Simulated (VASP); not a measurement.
ErSi2Ni2 (a cell with a defect), 5 atoms in the cell. The cell holds a defect, 5 atoms: a = 3.801 Å, b = 3.624 Å, c = 5.741 Å, α = 67.72°, β = 71.14°, γ = 88.95°. The cell was built by a generator and needn't be a form met in nature.

| Property | Result |
| --- | --- |
| Program | VASP 6.6.1 |
| Task | single point |
| Functional | PBE |
| Potentials or basis | VASP PAW PBE potentials, release 64 (Ni, Si, Er) |
| Cutoff | 520 eV |
| k mesh | 5 × 5 × 4, shifted |
| Occupations | fermi-dirac, width 0.1 eV |
| Spin | collinear spin, typed start |
| Starting moments | [2.0, 2.0, 0.0, 0.0, 3.0] μB |
| Hubbard terms | Er f U = 3.9 eV, Ni d U = 6.28 eV |
| Dipole correction | no |
| Further INCAR settings | ALGO = Normal; EDIFF = 1e-06; NBANDS = 37 |

Potentials or basis: VASP PAW PBE potentials, release 64 (Ni, Si, Er).

Run with:

```sh
$ cat potpaw_PBE.64/Ni/POTCAR potpaw_PBE.64/Si/POTCAR potpaw_PBE.64/Er/POTCAR > POTCAR
$ mpirun -np 1 vasp_std > vasp.out
```

Hardware: 1 thread of Intel(R) Xeon(R) Platinum 8488C (Sapphire Rapids), with other jobs on the host.

Estimate the wall time of this run.

It took 32 min on 1 thread of Intel(R) Xeon(R) Platinum 8488C (Sapphire Rapids), with other jobs on the host, peak memory 0.39 GiB. Counts: scf iterations 143, k points 51.
